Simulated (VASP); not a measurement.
Given:

```xyz
2
Lattice="2.8219 0.0000 0.0000 0.0000 2.8219 0.0000 0.0000 0.0000 2.8219" Properties=species:S:1:pos:R:3 pbc="T T T"
Al     1.4110     1.4110     1.4110
Co     0.0000     0.0000     0.0000
```

Calculation: PBEsol GGA, VASP's PBE PAW potentials (set 64) (plane waves; VASP 6.6.1). Settings: 480 eV cut-off, 12×12×12 Γ-centred mesh, first-order Methfessel-Paxton smearing of 0.10 eV, potentials Al Co.

Stress in GPa, positive for a compressed cell; the cube axes lie along x, y and z, and the ions stay on their sites.

```csv
strain,σxx,σyy,σzz
none,0.23,0.23,0.23
εzz = +0.5 %,-0.43,-0.43,-1.31
εxx = -1.5 %,5.38,2.25,2.25
εzz = -0.5 %,0.89,0.89,1.87
"εxx = +1.5 %, εyy = +1.5 %, εzz = +1.5 %",-7.71,-7.71,-7.71
```

Task: Fit C11 and C12 to these rows, and predict the stress for εzz = +2.0 %.

Result: Least squares on Δσ_i = −C11 ε_i − C12 (ε_j + ε_k) over all components shown gives C11 = 316 GPa and C12 = 111 GPa, and so σxx, σyy, σzz = -2.00, -2.00, -6.09 GPa. The run gave -2.47, -2.47, -5.33 GPa; the difference holds the non-linear terms and numerical noise. The fitted C12 is too low as a small-strain constant: the expansion along all three axes has no compressed partner in the fit, so its non-linear softening pulls C12 below what each uniaxial row gives.

Left out are shears, moved atoms, failed runs and, from the fit, strains over 2.5 %.

The compound is CoAl in the CsCl type structure. The run is not spin-polarised, so no magnetic state was tried.
